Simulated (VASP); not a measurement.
Given:

```xyz
3
Lattice="0.0000 3.0166 3.0166 3.0166 0.0000 3.0166 3.0166 3.0166 0.0000" Properties=species:S:1:pos:R:3 pbc="T T T"
Ba     0.0000     0.0000     0.0000
F      1.5083     1.5083     1.5083
F      4.5249     4.5249     4.5249
```

The numbers are results of PBEsol GGA, VASP's PBE PAW potentials (set 64) (plane waves; VASP), not measurements. Settings: 620 eV cut-off, 6×6×6 Γ-centred mesh, Gaussian smearing of 0.050 eV, potentials Ba_sv F.

Energy and stress use the plane-wave basis of the starting cell. That cell is already compressed: its pressure is 5.1 GPa.

### Question
The ions, cell shape and volume at an external pressure of 10.0 GPa are relaxed. Which structure does the run end with?

### Answer

```xyz
3
Lattice="0.0000 2.9656 2.9656 2.9656 0.0000 2.9656 2.9656 2.9656 0.0000" Properties=species:S:1:pos:R:3 pbc="T T T"
Ba     0.0000     0.0000     0.0000
F      1.4828     1.4828     1.4828
F      4.4484     4.4484     4.4484
```
Space group Fm-3m (225), at a tolerance of 0.03 Å.

### Question
How do energy and volume change from the first to the last step?

### Answer
The energy (σ→0) changes by +42.4 meV/atom and the volume by -5.0 %, in 3 ionic steps.

The compound is BaF2 in the fluorite structure. This run relaxes it under an external pressure of 10 GPa, where fluorite is only metastable: BaF2 then prefers the denser cotunnite structure, which wasn't run here. Symmetry was kept, so distortions that lower it aren't found.
